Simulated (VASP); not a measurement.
# Sc3B2N (P4/mmm) in VASP: relaxation of cell and atoms with PBE

Aim: the relaxation of cell and atoms of Sc3B2N with PBE.

All numbers are computed with VASP 6.6.1; they aren't measurements. Logs are shortened: lines on timing, memory, paths and dates and some standing lists are left out, and cuts for length are marked.

## Step 1: The cell of the first run

Symmetry: P4/mmm, No. 123, tetragonal system. The conventional cell has a = 4.200 Å, b = 4.200 Å, c = 4.400 Å, α = 90.00°, β = 90.00°, γ = 90.00°. Within 2.8 Å of Sc (site symmetry mmm) lie 2 N at 2.10 Å and 4 B at 2.48 Å. Within 2.9 Å of Sc (site symmetry 4/mmm) lie 2 N at 2.20 Å. Within 2.3 Å of B (site symmetry 4mm) lie 1 B at 1.76 Å. N (site symmetry 4/mmm) has 6 Sc at 2.10 to 2.20 Å within 2.8 Å.

## Step 2: Relaxation of cell and atoms, PBE

INCAR

```
PREC     = Accurate       # precision mode
ENCUT    = 600            # plane-wave cutoff, eV
EDIFF    = 1E-7           # SCF threshold, eV
ISMEAR   = 0              # smearing method
SIGMA    = 0.15           # smearing width, eV
LREAL    = F              # projectors in reciprocal space
LASPH    = T              # aspherical terms in the spheres
NELM     = 120            # most SCF steps
ALGO     = Normal         # electronic algorithm
ISIF     = 3              # what is computed and relaxed
LWAVE    = F              # write WAVECAR
LCHARG   = F              # write CHGCAR
GGA      = PE             # functional
IBRION   = 2              # ionic algorithm
NSW      = 36             # ionic steps
EDIFFG   = -0.08          # ionic threshold
GGA_COMPAT= F            
NELMIN   = 4
```

KPOINTS

```
Automatic mesh
0
Gamma
  3 3 3
```

POSCAR

```
Sc3B2N
1.0
    4.2000000000      0.0000000000      0.0000000000
    0.0000000000      4.2000000000      0.0000000000
    0.0000000000      0.0000000000      4.4000000000
Sc B N
3 2 1
Direct
    0.0000000000      0.5000000000      0.5000000000
    0.5000000000      0.0000000000      0.5000000000
    0.5000000000      0.5000000000      0.0000000000
    0.0000000000      0.0000000000      0.8000000000
    0.0000000000      0.0000000000      0.2000000000
    0.5000000000      0.5000000000      0.5000000000
```

Potentials or basis: VASP PAW PBE potentials, release 64 (Sc_sv, B, N).

Command:

```
$ cat potpaw_PBE.64/Sc_sv/POTCAR potpaw_PBE.64/B/POTCAR potpaw_PBE.64/N/POTCAR > POTCAR
$ mpirun -np 1 vasp_std > vasp.out
```

OUTCAR:

```text
PREC = Accurate
   ENCUT = 600
   EDIFF = 1E-7
   ISMEAR = 0
   LREAL = F
   LASPH = T
   NELM = 120
   ISIF = 3
   GGA = PE
   IBRION = 2
   NSW = 36
   EDIFFG = -0.08
   NELMIN = 4

 ion  position               nearest neighbor table
   1  0.000  0.500  0.500-   6 2.10   6 2.10   4 2.48   4 2.48   5 2.48   5 2.48   2 2.97   2 2.97
                             2 2.97   2 2.97   3 3.04   3 3.04   3 3.04   3 3.04
   2  0.500  0.000  0.500-   6 2.10   6 2.10   4 2.48   5 2.48   4 2.48   5 2.48   1 2.97   1 2.97
                             1 2.97   1 2.97   3 3.04   3 3.04   3 3.04   3 3.04
   3  0.500  0.500  0.000-   6 2.20   6 2.20   1 3.04   1 3.04   2 3.04   2 3.04   2 3.04   2 3.04
                             1 3.04   1 3.04
   4  0.000  0.000  0.800-   5 1.76   2 2.48   1 2.48   1 2.48   2 2.48
   5  0.000  0.000  0.200-   4 1.76   2 2.48   1 2.48   1 2.48   2 2.48
   6  0.500  0.500  0.500-   1 2.10   2 2.10   2 2.10   1 2.10   3 2.20   3 2.20

  LATTYP: Found a simple tetragonal cell.
 ALAT       =     4.2000000000
 C/A-ratio  =     1.0476190476

  Lattice vectors:

 A1 = (   4.2000000000,   0.0000000000,   0.0000000000)
 A2 = (   0.0000000000,   4.2000000000,   0.0000000000)
 A3 = (   0.0000000000,   0.0000000000,   4.4000000000)

Analysis of symmetry for initial positions (statically):
=====================================================================
 Subroutine PRICEL returns:
 Original cell was already a primitive cell.

 Routine SETGRP: Setting up the symmetry group for a
 simple tetragonal supercell.

 Subroutine GETGRP returns: Found 16 space group operations
 (whereof 16 operations were pure point group operations)
 out of a pool of 16 trial point group operations.

The static configuration has the point symmetry D_4h.

Analysis of symmetry for dynamics (positions and initial velocities):
=====================================================================
 Subroutine PRICEL returns:
 Original cell was already a primitive cell.

 Routine SETGRP: Setting up the symmetry group for a
 simple tetragonal supercell.

 Subroutine GETGRP returns: Found 16 space group operations
 (whereof 16 operations were pure point group operations)
 out of a pool of 16 trial point group operations.

The dynamic configuration has the point symmetry D_4h.

 Subroutine INISYM returns: Found 16 space group operations
 (whereof 16 operations are pure point group operations),
 and found     1 'primitive' translations

----------------------------------------------------------------------------------------

                                     Primitive cell

  volume of cell :      77.6160

  direct lattice vectors                    reciprocal lattice vectors
     4.200000000  0.000000000  0.000000000     0.238095238  0.000000000  0.000000000
     0.000000000  4.200000000  0.000000000     0.000000000  0.238095238  0.000000000
     0.000000000  0.000000000  4.400000000     0.000000000  0.000000000  0.227272727

  length of vectors
     4.200000000  4.200000000  4.400000000     0.238095238  0.238095238  0.227272727

  position of ions in fractional coordinates (direct lattice)
     0.000000000  0.500000000  0.500000000
     0.500000000  0.000000000  0.500000000
     0.500000000  0.500000000  0.000000000
     0.000000000  0.000000000  0.800000000
     0.000000000  0.000000000  0.200000000
     0.500000000  0.500000000  0.500000000

  ion indices of the primitive-cell ions
   primitive index   ion index
                 1           1
                 2           2
                 3           3
                 4           4
                 5           5
                 6           6

----------------------------------------------------------------------------------------

 KPOINTS: Automatic mesh

Automatic generation of k-mesh.
 Grid dimensions read from file:
 generate k-points for:    3    3    3

 Generating k-lattice:

  Cartesian coordinates                     Fractional coordinates (reciprocal lattice)
     0.079365079  0.000000000  0.000000000     0.333333333  0.000000000  0.000000000
     0.000000000  0.079365079  0.000000000     0.000000000  0.333333333  0.000000000
     0.000000000  0.000000000  0.075757576     0.000000000  0.000000000  0.333333333

  Length of vectors
     0.079365079  0.079365079  0.075757576

  Shift w.r.t. Gamma in fractional coordinates (k-lattice)
     0.000000000  0.000000000  0.000000000

 Subroutine IBZKPT returns following result:
 ===========================================

 Found      6 irreducible k-points:

 Following reciprocal coordinates:
            Coordinates               Weight
  0.000000  0.000000  0.000000      1.000000
  0.333333  0.000000  0.000000      4.000000
  0.333333  0.333333  0.000000      4.000000
  0.000000  0.000000  0.333333      2.000000
  0.333333  0.000000  0.333333      8.000000
  0.333333  0.333333  0.333333      8.000000
   k-points           NKPTS =      6   k-points in BZ     NKDIM =      6   number of bands    NBANDS=     26
   number of dos      NEDOS =    301   number of ions     NIONS =      6
   total plane-waves  NPLWV =  46656
   dimension x,y,z NGX =    36 NGY =   36 NGZ =   36
   dimension x,y,z NGXF=    72 NGYF=   72 NGZF=   72
   ions per type =               3   2   1
   NGX,Y,Z   is equivalent  to a cutoff of  14.25, 14.25, 13.60 a.u.
   NGXF,Y,Z  is equivalent  to a cutoff of  28.50, 28.50, 27.20 a.u.
 SYSTEM =  unknown system
   PREC   = accura    normal or accurate (medium, high low for compatibility)
   ISTART =      0    job   : 0-new  1-cont  2-samecut
   ICHARG =      2    charge: 1-file 2-atom 10-const
   ISPIN  =      1    spin polarized calculation?
   LNONCOLLINEAR =      F non collinear calculations
   LSORBIT =      F    spin-orbit coupling
   LASPH  =      T    aspherical Exc in radial PAW
   ENCUT  =  600.0 eV  44.10 Ry    6.64 a.u.   8.39  8.39  8.79*2*pi/ulx,y,z
   NELM   =    120;   NELMIN=  4; NELMDL= -5     # of ELM steps
   EDIFF  = 0.1E-06   stopping-criterion for ELM
   LREAL  =      F    real-space projection
   EDIFFG = -.8E-01   stopping-criterion for IOM
   NSW    =     36    number of steps for IOM
   IBRION =      2    ionic relax: 0-MD 1-quasi-New 2-CG
   NFREE  =      1    steps in history (QN), initial steepest desc. (CG)
   ISIF   =      3    stress and relaxation
   ISYM   =      2    0-nonsym 1-usesym 2-fastsym
   POTIM  = 0.5000    time-step for ionic-motion
   TEBEG  =    0.0;   TEEND  =   0.0 temperature during run
   PSTRESS=    0.0 pullay stress
   NELECT =      44.0000    total number of electrons
   NUPDOWN=      -1.0000    fix difference up-down
   EMIN   =  10.00;   EMAX   =-10.00  energy-range for DOS
   EFERMI =   0.00;   METHOD = LEGACY
   ISMEAR =     0;   SIGMA  =   0.15  broadening in eV -4-tet -1-fermi 0-gaus
   EFERMI_NEDOS =   21; number of points for ismear=-14 and -15
   IALGO  =     38    algorithm
   IMIX   =      4    mixing-type and parameters
     AMIX     =   0.40;   BMIX     =  1.00
     AMIX_MAG =   1.60;   BMIX_MAG =  1.00
  volume/ion in A,a.u.               =      12.94        87.30
  Fermi-wavevector in a.u.,A,eV,Ry     =   1.354904  2.560398 24.977110  1.835766
  Thomas-Fermi vector in A             =   2.482037
   LORBIT       =      0    0 simple, 1 ext, 2 COOP (PROOUT), +10 PAW based schemes
   GGA     = PE    functional components
   LHFCALC =     F    Hartree Fock is set to
   AEXX    =    0.0000 exact exchange contribution
   IVDW    =     0    specifies the selected vdW correction
   LEPSILON=     F    determine dielectric tensor
   LRPA    =     F    only Hartree local field effects (RPA)
 conjugate gradient relaxation of ions
 non-spin polarized calculation
 Gauss-broadening in eV      SIGMA  =   0.15
  energy-cutoff  :      600.00
  volume of cell :       77.62
 maximum number of plane-waves:      2606
 NGX is ok and might be reduce to    36
   NGX = 17   NGY = 17   NGZ = 17

--------------------------------------- Ionic step        1  -------------------------------------------

 number of electron      43.9999991 magnetization

 Free energy of the ion-electron system (eV)
  ---------------------------------------------------
  ext. energy  EPLUGINS =         0.00000000
  ---------------------------------------------------
  free energy    TOTEN  =       -42.84145804 eV

  energy without entropy =      -42.79418110  energy(sigma->0) =      -42.81781957

------------------------ aborting loop because EDIFF is reached ----------------------------------------

  FORCE on cell =-STRESS in cart. coord.  units (eV):
  Direction    XX          YY          ZZ          XY          YZ          ZX
  --------------------------------------------------------------------------------------
  -------------------------------------------------------------------------------------
  Total        3.0829881      3.0829881      7.6215284      0.0000000     -0.0000000      0.0000000
  in kB       63.6401464     63.6401464    157.3263246      0.0000000     -0.0000000      0.0000000
  external PRESSURE =      94.8688724 kB  Pullay stress =       0.0000000 kB
[... 101 lines left out ...]
  FREE ENERGIE OF THE ION-ELECTRON SYSTEM (eV)
  ---------------------------------------------------
  free  energy   TOTEN  =       -43.5376333100 eV

  energy  without entropy=      -43.4885025614  energy(sigma->0) =      -43.51306794

[... ionic steps 4 to 7 ...]

--------------------------------------- Ionic step        8  -------------------------------------------

 number of electron      43.9999989 magnetization

------------------------ aborting loop because EDIFF is reached ----------------------------------------

  FORCE on cell =-STRESS in cart. coord.  units (eV):
  Direction    XX          YY          ZZ          XY          YZ          ZX
  --------------------------------------------------------------------------------------
  -------------------------------------------------------------------------------------
  Total       -0.2315848     -0.2315848     -0.6199136      0.0000000      0.0000000      0.0000000
  in kB       -4.3379075     -4.3379075    -11.6118476      0.0000000      0.0000000      0.0000000
  external PRESSURE =      -6.7625542 kB  Pullay stress =       0.0000000 kB
[... 65 lines left out ...]
  energy  without entropy=      -43.8517906177  energy(sigma->0) =      -43.86964744

--------------------------------------- Ionic step       10  -------------------------------------------

 number of electron      43.9999988 magnetization

 Free energy of the ion-electron system (eV)
  ---------------------------------------------------
  ext. energy  EPLUGINS =         0.00000000
  ---------------------------------------------------
  free energy    TOTEN  =       -43.88755573 eV

  energy without entropy =      -43.85185930  energy(sigma->0) =      -43.86970751

 E-fermi :   4.9798     XC(G=0): -10.8403

 val. band max:        4.9658909070   @ k =   0.3333   0.3333   0.3333
 cond. band min:       4.9864939341   @ k =   0.0000   0.0000   0.3333
 fundamental gap:      0.0206030272
 Fermi energy:         4.9798469153

 k-point     1 :       0.0000    0.0000    0.0000
  band No.  band energies     occupation
      1     -45.0266      2.00000
      2     -43.9226      2.00000
      3     -43.7639      2.00000
      4     -23.6767      2.00000
      5     -23.6767      2.00000
      6     -23.6222      2.00000
[... 196 lines left out ...]
  FREE ENERGIE OF THE ION-ELECTRON SYSTEM (eV)
  ---------------------------------------------------
  free  energy   TOTEN  =       -43.8875557333 eV

  energy  without entropy=      -43.8518592959  energy(sigma->0) =      -43.86970751

 reached required accuracy - stopping structural energy minimisation
```

It took 2.1 min on 1 thread of Intel Xeon 8481C, shared host; peak memory 0.22 GiB.

Results:

- Free energy: -43.8876 eV
- Relaxed volume: 14.14 Å³/atom
- Relaxed cell: a = 4.139 Å, b = 4.139 Å, c = 4.952 Å, α = 90.00°, β = 90.00°, γ = 90.00°
- Space group after relaxing (to 0.1 Å): P4/mmm (No. 123)
- Energy gained by relaxing: 174.3 meV/atom
- Ionic steps: 10
- Pressure after relaxing: 0.2 GPa
- Largest force after relaxing: 0.074 eV/Å
- Band gap on the k mesh: zero (bands 22 and 23 overlap by 0.81 eV)

Forces on the atoms (eV/Å):
```
Sc   0.000  0.000  0.000
Sc   0.000  0.000  0.000
Sc   0.000  0.000  0.000
B    0.000  0.000 -0.074
B    0.000  0.000  0.074
N    0.000  0.000  0.000
```

The path:
| step | energy change (eV) | largest force (eV/Å) | pressure (GPa) | volume (Å³) |
| --- | --- | --- | --- | --- |
| 1 | 0.0000 | 2.3406 | 9.49 | 77.62 |
| 2 | -0.6840 | 0.9266 | -3.89 | 86.51 |
| 3 | -0.6962 | 0.5874 | -5.12 | 87.80 |
| 4 | -0.9495 | 2.1365 | -0.65 | 86.27 |
| 5 | -0.9620 | 1.5983 | -1.61 | 86.55 |
| 6 | -0.9250 | 1.1286 | 1.70 | 84.16 |
| 7 | -1.0434 | 0.0937 | -0.65 | 85.51 |
| 8 | -1.0434 | 0.1183 | -0.68 | 85.53 |
| 9 | -1.0460 | 0.0801 | 0.05 | 84.94 |
| 10 | -1.0461 | 0.0740 | 0.17 | 84.84 |

Final structure:
```yaml
crystal:
  lattice:
    - [4.13904, 0.00000, 0.00000]
    - [0.00000, 4.13904, 0.00000]
    - [0.00000, 0.00000, 4.95227]
  atoms:
    - { symbol: Sc, position: [0.00000, 0.50000, 0.50000] }
    - { symbol: Sc, position: [0.50000, 0.00000, 0.50000] }
    - { symbol: Sc, position: [0.50000, 0.50000, 0.00000] }
    - { symbol: B, position: [0.00000, 0.00000, 0.83907] }
    - { symbol: B, position: [0.00000, 0.00000, 0.16093] }
    - { symbol: N, position: [0.50000, 0.50000, 0.50000] }
```

Caveat: the k points lie up to 0.51 Å⁻¹ apart in the final cell, too coarse for converged energies and pressures of a metal; the highest band is partly filled, so the run has too few bands; the relaxation stopped at a loose force limit of 0.08 eV/Å, so its end isn't a converged minimum.

The gap in the log of VASP goes by the Fermi energy; the results here count the filled bands.